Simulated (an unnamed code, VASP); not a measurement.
# Cross-check of P (blue phosphorene bilayer, AA') between VASP and the unnamed code

Wanted: the spread between two codes on one cell, functional and k mesh. The cell is taken from a series of runs on this material, whose earlier steps may have relaxed, scaled, displaced or heated it; both programs get it as it stands.

Method: plane waves, with VASP 6.6.1 beside it; PBE with D3(BJ), in the unnamed code.

**1. Set-up**

The cell holds 4 atoms: 4 P. Cell: a = 3.250 Å, b = 3.250 Å, c = 24.413 Å, α = 90.0°, β = 90.0°, γ = 120.0°. Vacuum lies along c.

Coordinates:

```cif
data_structure
_symmetry_space_group_name_H-M 'P 1'
_symmetry_Int_Tables_number 1
_cell_length_a 3.2504
_cell_length_b 3.2504
_cell_length_c 24.4128
_cell_angle_alpha 90.000
_cell_angle_beta 90.000
_cell_angle_gamma 120.000
_cell_volume 223.37
loop_
_atom_site_label
_atom_site_type_symbol
_atom_site_fract_x
_atom_site_fract_y
_atom_site_fract_z
_atom_site_occupancy
P1 P 0.66667 0.33333 0.36866 1
P2 P 0.33333 0.66667 0.41970 1
P3 P 0.33333 0.66667 0.58030 1
P4 P 0.66667 0.33333 0.63134 1
```

**2. VASP: single point, PBE with D3(BJ)**

A single point takes one fixed geometry, so differences don't come from the geometry; what else differs is listed under the comparison.

Lines of VASP's logs that name or quote its potential files are left out.

INCAR reads:

```
SYSTEM = P
PREC = Accurate
ENCUT = 400
EDIFF = 1E-06
NELM = 120
ISMEAR = -1
SIGMA = 0.02585
LREAL = .FALSE.
ALGO = Normal
GGA = PE
IVDW = 12
NBANDS = 16
LORBIT = 11
LWAVE = .FALSE.
LCHARG = .FALSE.
ISIF = 2
LDIPOL = .TRUE.
IDIPOL = 3
DIPOL = 0.5 0.5 0.5
LVHAR = .TRUE.
LASPH = .TRUE.
GGA_COMPAT = .FALSE.
EFERMI = MIDGAP
NELMDL = -8
```

POSCAR reads:

```
P
1.0
    3.2504088881      0.0000000000      0.0000000000
   -1.6252044440      2.8149366698      0.0000000000
    0.0000000000      0.0000000000     24.4128260518
P
4
Direct
    0.6666666667      0.3333333333      0.3686586707
    0.3333333334      0.6666666666      0.4197043849
    0.3333333334      0.6666666666      0.5802956151
    0.6666666667      0.3333333333      0.6313413293
```

KPOINTS reads:

```
Automatic mesh
0
Gamma
18 18 1
0 0 0
```

The projector-augmented-wave data sets are P (PBE family, release 64).

Started as:

```bash
mpirun -np 1 vasp_std
```

Numbers of over 12 decimals in the logs are rounded to 6 here.

The program printed:

```text
[banner, memory and clock lines left out]
running    1 mpi-ranks, on    1 nodes
 distrk:  each k-point on    1 cores,    1 groups
 distr:  one band on    1 cores,    1 groups

 POSCAR found type information on POSCAR P
 POSCAR found :  1 types and       4 ions
 LDA part: xc-table for (Slater+PW92), standard interpolation
 POSCAR, INCAR and KPOINTS ok, starting setup
 FFT: planning ... GRIDC
 FFT: planning ... GRID_SOFT
 FFT: planning ... GRID
 WAVECAR not read
 entering main loop
       N       E                     dE             d eps       ncg     rms          rms(c)
DAV:   1     0.110910283616E+03    0.11091E+03   -0.60508E+03  1184   0.748E+02
DAV:   2    -0.111302851823E+02   -0.12204E+03   -0.11633E+03  1768   0.156E+02
DAV:   3    -0.214265758589E+02   -0.10296E+02   -0.10249E+02  1648   0.536E+01
DAV:   4    -0.216280556075E+02   -0.20148E+00   -0.20117E+00  1776   0.899E+00
DAV:   5    -0.216336758687E+02   -0.56203E-02   -0.56196E-02  1792   0.136E+00
DAV:   6    -0.216338367264E+02   -0.16086E-03   -0.16086E-03  1824   0.205E-01
DAV:   7    -0.216338403051E+02   -0.35787E-05   -0.35787E-05  1784   0.265E-02
DAV:   8    -0.216338404487E+02   -0.14367E-06   -0.14367E-06  1480   0.426E-03    0.101E+01
DAV:   9    -0.214873376647E+02    0.14650E+00   -0.91727E-02  1488   0.160E+00    0.593E+00
DAV:  10    -0.214277992009E+02    0.59538E-01   -0.17520E-01  1584   0.223E+00    0.329E-01
DAV:  11    -0.214288424842E+02   -0.10433E-02   -0.16889E-02  1432   0.775E-01    0.168E-01
DAV:  12    -0.214289298686E+02   -0.87384E-04   -0.59207E-04  1984   0.143E-01    0.124E-01
DAV:  13    -0.214290149771E+02   -0.85109E-04   -0.35487E-04  1416   0.102E-01    0.850E-02
DAV:  14    -0.214290360814E+02   -0.21104E-04   -0.60142E-05  1592   0.487E-02    0.213E-02
DAV:  15    -0.214290586157E+02   -0.22534E-04   -0.32318E-06  1408   0.104E-02    0.128E-02
DAV:  16    -0.214291108294E+02   -0.52214E-04   -0.27976E-05  1336   0.228E-02    0.171E-02
DAV:  17    -0.214291237942E+02   -0.12965E-04   -0.13082E-06  1400   0.563E-03    0.626E-03
DAV:  18    -0.214291554448E+02   -0.31651E-04   -0.43382E-06  1088   0.749E-03    0.112E-02
DAV:  19    -0.214291585359E+02   -0.30910E-05   -0.31434E-07  1224   0.285E-03    0.300E-03
DAV:  20    -0.214291614916E+02   -0.29557E-05   -0.84728E-08  1000   0.146E-03    0.399E-04
DAV:  21    -0.214291646330E+02   -0.31414E-05   -0.12749E-07  1120   0.125E-03    0.473E-04
DAV:  22    -0.214291670903E+02   -0.24573E-05   -0.12901E-07  1120   0.973E-04    0.476E-04
DAV:  23    -0.214291675297E+02   -0.43932E-06   -0.99652E-09   920   0.385E-04
   1 F= -.22421049E+02 E0= -.22421049E+02  d E =-.188580E-13
```

From OUTCAR (step 2):

```text
ion  position               nearest neighbor table
   1  0.667  0.333  0.369-   2 2.25   2 2.25   2 2.25
   2  0.333  0.667  0.420-   1 2.25   1 2.25   1 2.25
   3  0.333  0.667  0.580-   4 2.25   4 2.25   4 2.25
   4  0.667  0.333  0.631-   3 2.25   3 2.25   3 2.25

  LATTYP: Found a hexagonal cell.
 ALAT       =     3.2504088881
 C/A-ratio  =     7.5106938518

 Subroutine GETGRP returns: Found 12 space group operations
 (whereof 12 operations were pure point group operations)

The static configuration has the point symmetry D_3h.

 Found     37 irreducible k-points:

   k-points           NKPTS =     37   k-points in BZ     NKDIM =     37   number of bands    NBANDS=     16

   dimension x,y,z NGX =    24 NGY =   24 NGZ =  160
   dimension x,y,z NGXF=    48 NGYF=   48 NGZF=  320

   ENCUT  =  400.0 eV  29.40 Ry    5.42 a.u.   5.30  5.30 39.81*2*pi/ulx,y,z

   NELECT =      20.0000    total number of electrons

 k-points in reciprocal lattice and weights: Automatic mesh
   0.00000000  0.00000000  0.00000000       0.003
   0.05555556 -0.00000000  0.00000000       0.019
   0.11111111 -0.00000000  0.00000000       0.019
   0.16666667  0.00000000  0.00000000       0.019
   0.22222222 -0.00000000  0.00000000       0.019
   0.27777778  0.00000000  0.00000000       0.019
   0.33333333  0.00000000  0.00000000       0.019
   0.38888889  0.00000000  0.00000000       0.019
   0.44444444 -0.00000000  0.00000000       0.019
[...]
0.33333333  0.27777778  0.00000000       0.037
   0.33333333  0.33333333  0.00000000       0.006

 dipolmoment           0.000000      0.000000     -0.000000 electrons x Angstroem

 average (electrostatic) potential at core
       1 -90.3292       2 -90.3251       3 -90.3251       4 -90.3292

 E-fermi :  -1.2175

 k-point     1 :       0.0000    0.0000    0.0000
  band No.  band energies     occupation
    ...
      6      -2.2924      2.00000
      7      -2.2892      2.00000
      8      -2.2892      2.00000
      9      -2.2789      2.00000
     10      -2.2789      2.00000
     11       1.7264      0.00000
     12       1.7264      0.00000
     13       1.7563      0.00000
     14       1.7563      0.00000
     15       1.7751      0.00000
    ...

 k-point     2 :       0.0556   -0.0000    0.0000
  band No.  band energies     occupation
    ...
      6      -2.7345      2.00000
      7      -2.7233      2.00000
      8      -2.4109      2.00000
      9      -2.4004      2.00000
     10      -2.2631      2.00000
     11       1.5847      0.00000
     12       1.6246      0.00000
     13       1.8795      0.00000
     14       1.9113      0.00000
     15       2.1958      0.00000
    ...

 k-point     3 :       0.1111   -0.0000    0.0000
  band No.  band energies     occupation
    ...
      6      -3.6980      2.00000
      7      -3.0864      2.00000
      8      -2.7174      2.00000
      9      -2.7064      2.00000
     10      -2.1892      2.00000
     11       1.2029      0.00000
     12       1.2599      0.00000
     13       2.2574      0.00000
     14       2.2960      0.00000
     15       3.0224      0.00000
    ...

 Edisp (eV)   -0.99188

  Total      -0.16440    -0.16440    -0.22218    -0.00000    -0.00000     0.00000
  in kB      -1.17920    -1.17920    -1.59361    -0.00000    -0.00000     0.00000
  external pressure =       -1.32 kB  Pullay stress =        0.00 kB

  energy-cutoff  :      400.00
  volume of cell :      223.37
      direct lattice vectors                 reciprocal lattice vectors
     3.250408888  0.000000000  0.000000000     0.307653601  0.177623889  0.000000000
    -1.625204444  2.814936670  0.000000000     0.000000000  0.355247779  0.000000000
     0.000000000  0.000000000 24.412826052     0.000000000  0.000000000  0.040962075

 POSITION                                       TOTAL-FORCE (eV/Angst)
 -----------------------------------------------------------------------------------
      1.62520      0.93831      9.00000        -0.000000     -0.000000      0.085811
      0.00000      1.87662     10.24617         0.000000      0.000000     -0.086823
      0.00000      1.87662     14.16666        -0.000000      0.000000      0.086823
      1.62520      0.93831     15.41283        -0.000000     -0.000000     -0.085811
 -----------------------------------------------------------------------------------
    total drift:                               -0.000000      0.000000      0.000000

  FREE ENERGIE OF THE ION-ELECTRON SYSTEM (eV)
  ---------------------------------------------------
  free  energy   TOTEN  =       -22.4210489558 eV

  energy  without entropy=      -22.4210489558  energy(sigma->0) =      -22.42104896

 vacuum level on the upper side and lower side of the slab         3.877         3.877

 total charge
# of ion       s       p       d       tot
------------------------------------------
    1        1.096   1.361   0.000   2.457
    2        1.097   1.362   0.000   2.459
    3        1.097   1.362   0.000   2.459
    4        1.096   1.361   0.000   2.457
--------------------------------------------------
tot          4.385   5.446   0.000   9.831

[... 3 further parts left out ...]
```

**3. The unnamed code: single point, PBE with D3(BJ)**

The unnamed code runs on its default PAW (the set named soft_2) files.

The same cell, functional, mesh and smearing now go to the unnamed code, which takes its cutoff from its data sets.

input.yaml reads:

```yaml
crystal:
  lattice:
    - [3.2504088881, 0.0, 0.0]
    - [-1.625204444, 2.8149366698, 0.0]
    - [0.0, 0.0, 24.4128260518]
  atoms:
    - { symbol: P, position: [0.6666666667, 0.3333333333, 0.3686586707] }
    - { symbol: P, position: [0.3333333333, 0.6666666667, 0.4197043849] }
    - { symbol: P, position: [0.3333333333, 0.6666666667, 0.5802956151] }
    - { symbol: P, position: [0.6666666667, 0.3333333333, 0.6313413293] }
kpoints:
  mp_grid: { grid: [18, 18, 1] }
  band_path:
    path: [[0, 0, 0], [0.5, 0, 0], [0.33333333, 0.33333333, 0], [0, 0, 0]]
    npoints: 16
hamiltonian:
  xc: pbe
  dispersion: d3bj
scf:
  occupations: { method: fermi_dirac, width: 0.02585 }
  convergence: { dr2_threshold: 1.0e-10 }
efield:
  axis: 3
  dipole_correction: true
  ramp_position: 0.97
  ramp_width: 0.06
  amplitude: 0
output:
  dos: { projected: true, e_range: [-6, 5] }
  bader: true
  write_potential: true
  write_density: true
  volumetric_format: npy
  elf: true
```

Started as:

```bash
dft run input.yaml --threads 2 --pin off --max-ram 3072MiB --backend cpu --events-out ev --progress --plain --runs-dir out
```

The program printed:

```text
Engine: dft, aarch64-unknown-linux-gnu
Pseudopotentials: kind: paw
Pseudopotential: P, paw, valence charge 5, recommended cutoff 420 eV (normal), P.paw
Functional definition: PBE
  parameter kappa = 0.804
  parameter beta = 0.066725
  exchange = pbe_x(kappa = kappa, mu = beta*pi^2/3)
  correlation = pbe_c(beta = beta)
Crystal: 4 atoms, lattice volume = 223.370 Å³
Basis set: ecut = 420 eV, 4449 PW (Γ)
Bands: 14, of which v1, the nominal top of the filled ones, is band 10 counted from 1 (9 counted from 0)
Symmetry: 6 space group operations
k-points: 37 of 324 (time reversal used)
Non-local potential: P, projectors of the file, l = 0: 2, l = 1: 2, l = 2: 2
PAW form: soft (Blöchl's): semilocal exchange-correlation on the pseudo side does not see the compensation charge
PAW one-centre angular grid: P, 110 points (default); XC on 64 Gauss nodes
Initial density: superposition of atomic densities (neutral atoms: chi_scale 0, normalization atom), corrected by the library's trained network
Initial wavefunctions: pseudopotential atomic-orbital guess
Functional: x = pbe(κ = 0.804, μ = 0.219515), c = pbe(β = 0.066725)
SCF iter   1: F=—  HF=-3023.604137 eV  |F-HF|=—  |Δ(HF+E_count)|=         —  Δρ=1.68e-3  dr2=1.99e-2  ethr=1.77e-3  p=0.000 e·Å  D=8.79e-15 V/Å  ΔV_dip=-0.00 eV  dr2_dipole=8.82e-9  V_vac-E_F(+/−)=4.99/4.99 eV  ⟨swp⟩=10.1  Hψ=4614  notcnv=0
efield: sawtooth ramp at fractional position 0.9700 (set: `efield.ramp_position`, or a place that a band, a saddle search or an elastic batch's reference lends), width 0.0600; the density the first Hamiltonian is built on has a dipole p = 0.000 e·Å; the dipole correction subtracts the counter field D = 8.79e-15 V/Å, which shifts the + side's vacuum level by -0.00 eV against the − side's; the planar-averaged density in the ramp window peaks in size at 2.9e-6 e/Å³
preconditioner: auto → none  [insulator: Δε(μ)=1.475 eV  Ē_g=8.820 eV  σ=0.026 eV  W_gap=1.00  n_scr=14 (ndim 8)  ℏωp=11.1 eV  f_vac=0.567  D(μ)=0.00/eV (n_scr^D=0)  ε∞_Penn≈2.6]
SCF iter   2: F=—  HF=-3023.613086 eV  |F-HF|=—  |Δ(HF+E_count)|=   8.95e-3  Δρ=2.19e-3  dr2=9.14e-2  ethr=9.96e-5  p=-0.000 e·Å  D=-5.98e-5 V/Å  ΔV_dip=0.00 eV  dr2_dipole=1.67e-7  V_vac-E_F(+/−)=5.25/5.25 eV  ⟨swp⟩=4.4  Hψ=1542  notcnv=0
SCF iter   3: F=—  HF=-3023.601888 eV  |F-HF|=—  |Δ(HF+E_count)|=   1.12e-2  Δρ=7.08e-4  dr2=5.29e-3  ethr=9.96e-5  p=0.000 e·Å  D=2.87e-5 V/Å  ΔV_dip=-0.00 eV  dr2_dipole=1.87e-8  V_vac-E_F(+/−)=5.05/5.05 eV  ⟨swp⟩=3.4  Hψ=1004  notcnv=0
SCF iter   4: F=—  HF=-3023.601459 eV  |F-HF|=—  |Δ(HF+E_count)|=   4.28e-4  Δρ=1.85e-4  dr2=1.09e-4  ethr=2.65e-5  p=-0.000 e·Å  D=-1.88e-5 V/Å  ΔV_dip=0.00 eV  dr2_dipole=8.93e-9  V_vac-E_F(+/−)=5.09/5.09 eV  ⟨swp⟩=2.1  Hψ=742  notcnv=0
SCF iter   5: F=—  HF=-3023.601512 eV  |F-HF|=—  |Δ(HF+E_count)|=   5.30e-5  Δρ=4.92e-5  dr2=4.63e-6  ethr=5.43e-7  p=0.000 e·Å  D=1.02e-4 V/Å  ΔV_dip=-0.00 eV  dr2_dipole=3.50e-7  V_vac-E_F(+/−)=5.10/5.10 eV  ⟨swp⟩=2.8  Hψ=1088  notcnv=0
SCF iter   6: F=—  HF=-3023.601522 eV  |F-HF|=—  |Δ(HF+E_count)|=   9.78e-6  Δρ=3.03e-5  dr2=1.46e-5  ethr=2.32e-8  p=-0.000 e·Å  D=-3.85e-4 V/Å  ΔV_dip=0.01 eV  dr2_dipole=5.18e-6  V_vac-E_F(+/−)=5.11/5.10 eV  ⟨swp⟩=3.1  Hψ=1003  notcnv=0
SCF iter   7: F=—  HF=-3023.601521 eV  |F-HF|=—  |Δ(HF+E_count)|=   7.21e-7  Δρ=1.37e-5  dr2=2.57e-6  ethr=2.32e-8  p=0.000 e·Å  D=1.59e-4 V/Å  ΔV_dip=-0.00 eV  dr2_dipole=9.01e-7  V_vac-E_F(+/−)=5.10/5.10 eV  ⟨swp⟩=2.1  Hψ=734  notcnv=0
SCF iter   8: F=—  HF=-3023.601520 eV  |F-HF|=—  |Δ(HF+E_count)|=   1.71e-6  Δρ=3.92e-6  dr2=1.47e-7  ethr=1.28e-8  p=0.000 e·Å  D=3.80e-5 V/Å  ΔV_dip=-0.00 eV  dr2_dipole=4.79e-8  V_vac-E_F(+/−)=5.10/5.10 eV  ⟨swp⟩=2.1  Hψ=650  notcnv=0
SCF iter   9: F=—  HF=-3023.601497 eV  |F-HF|=—  |Δ(HF+E_count)|=   2.23e-5  Δρ=8.67e-7  dr2=7.55e-9  ethr=7.35e-10  p=0.000 e·Å  D=1.01e-5 V/Å  ΔV_dip=-0.00 eV  dr2_dipole=2.77e-9  V_vac-E_F(+/−)=5.10/5.10 eV  ⟨swp⟩=2.2  Hψ=753  notcnv=0
SCF iter  10: F=-3023.601497 eV  HF=-3023.601497 eV  |F-HF|=4.46e-11  |Δ(HF+E_count)|=   1.04e-9  Δρ=1.04e-7  dr2=2.40e-11  ethr=1.00e-12  p=-0.000 e·Å  D=-2.23e-8 V/Å  ΔV_dip=0.00 eV  dr2_dipole=7.77e-14  V_vac-E_F(+/−)=5.10/5.10 eV  ⟨swp⟩=3.4  Hψ=2482  notcnv=0
SCF 1 converged in 10 iterations: F = -3023.601497 eV  dr2 = 2.40e-11
  greatest PAW one-centre occupation: 0.819 electrons in one spin orbital (limit 2), on the P atom at site 1 (counted from 0), in its partial waves of l = 0
NSCF: frozen V_eff on 49 k-points
efield: sawtooth ramp at fractional position 0.9700 (kept from the solve that this one continues, or follows in the run), width 0.0600; the density the first Hamiltonian is built on has a dipole p = -0.000 e·Å; the dipole correction subtracts the counter field D = -2.23e-8 V/Å, which shifts the + side's vacuum level by +0.00 eV against the − side's; the planar-averaged density in the ramp window peaks in size at 7.6e-8 e/Å³
WARN: The output density's exchange-correlation potential varies sharply where the density is thin. Do not read a vacuum level from v_tot or v_xc, or from such a field of the output density. On a cell that repeats whose density bears no net charge and no dipole along the vacuum's axis use v_es (v_loc + v_h of the components); under efield.dipole_correction with no amplitude use v_es + v_field, which holds any externa [...]
SCF converged after 10 iterations
Free energy (F): -3023.601497 eV
Harris-Foulkes:  -3023.601497 eV  (|F-HF|=4.46e-11)
Internal energy: -3023.601497 eV  (E = F + TS)
E sigma→0 (E₀):  -3023.601497 eV
Fermi energy:    -0.858422 eV
Dipole field:    D = -0.000000 V/Å  (p = -0.000000 e·Å, saw-weighted, corrected)
Work function:   Φ+ = 5.1011 eV   Φ− = 5.1011 eV
Levels:          The Fermi level and band energies are counted from a zero that moves with the ramp; work functions are not
--- Per-component energies (eV) ---
  E_band       = -143.287785
  E_kinetic    = 278.725001
  E_local      = -6536.702001  (includes V_loc(G=0)·N_el)
  E_nonlocal   = 136.111572
  E_hartree    = 3124.732252
  E_xc         = -244.264033
  E_vxc        = -240.707297  (∫ρ·V_xc dr)
  E_paw        = -2277.387570  (= ΣΔE_a)
  E_vpaw       = -30.179648  (= ΣTr[D̂ρ^β])
  E_aug_tail   = 0.000013  (compensation charges beyond the density's cutoff)
  E_efield     = 0.000000  (sawtooth field / dipole correction)
  E_vefield    = 0.000000  (∫n·V_field dr)
  E_ewald      = 2496.175251
  E_disp       = -0.991982  (pairwise vdW)
  E_smearing   = -0.000000  (= −TS)
  E_closure    = 0.000000  (closes the sum)
  Σ components = -3023.601497   (vs F -3023.601497, Δ=0.00e0)
--- Band table (eV; the first three rows and the last of 37) ---
  k-point 0: bands = [... 6 lower, -1.9631, -1.9529, -1.9529, -1.9319, 2.0555, 2.0555, 2.0642, 2.0850]
  k-point 1: bands = [... 6 lower, -2.3992, -2.0847, -2.0743, -1.9025, 1.9095, 1.9490, 2.2088, 2.2402]
  k-point 2: bands = [... 6 lower, -2.7269, -2.3907, -2.3797, -1.8276, 1.5283, 1.5840, 2.5877, 2.6259]
  k-point 36: bands = [... 6 lower, -3.9348, -3.7144, -3.6441, -3.4552, 0.0175, 0.3192, 3.2094, 3.2885]
--- Bader charges: 4 sites ---
  site symbol  charge [e]  shift [e]
     0      P     -0.0003     0.0000
     1      P      0.0003     0.0000
     2      P      0.0003     0.0000
     3      P     -0.0003     0.0000
  estimated error of the sums over rays = 2.0e-4 e
```

Run time: 26 s. Hardware: 2 threads of Arm Neoverse V2, shared host.

In the SCF lines HF is the Harris–Foulkes energy and dr2 the Hartree energy of the density residual, in eV; the loop may stop once dr2 is under the threshold and the program's other checks hold. Hψ counts applications of the Hamiltonian.

**4. Side by side**

Known differences besides the potentials themselves: the cutoff is 420 eV in the unnamed code and 400 eV in VASP. Total energies have different zeros and are not compared.

Compared:

```csv
quantity,unnamed code,VASP,difference
gap on the k mesh (eV),1.503,1.544,-0.041
```

A gap on the mesh is an upper bound, since the band edges may lie between its points. Where the cell holds vacuum, a pressure given here is an average over it and none of the material.

**5. Results**

| Property | Result |
| --- | --- |
| difference in gap on the k mesh (single point, PBE with D3(BJ)) | -0.041 eV |

The difference in gap on the k mesh is -0.041 eV (single point, PBE with D3(BJ)), within the 0.08 eV picked in this series as the mark of a large difference. Such differences can come from data sets, numerical settings and the points named under the comparisons, not from the functional's error against experiment.

[Lines on the potential files, build, host, timing and source positions are cut from VASP's logs without a mark.]

[Logs are printed without paths, hosts, clocks, repeated set-up lines and the standing remarks that a program may print on its own settings, such as how far it seeks lower states.]

[Hosts, paths, dates, database ids (printed as entryN), source tags and the programs' standing remarks are cut or masked in the printed files.]

[VASP runs that did not converge can be left out without a line of their own.]
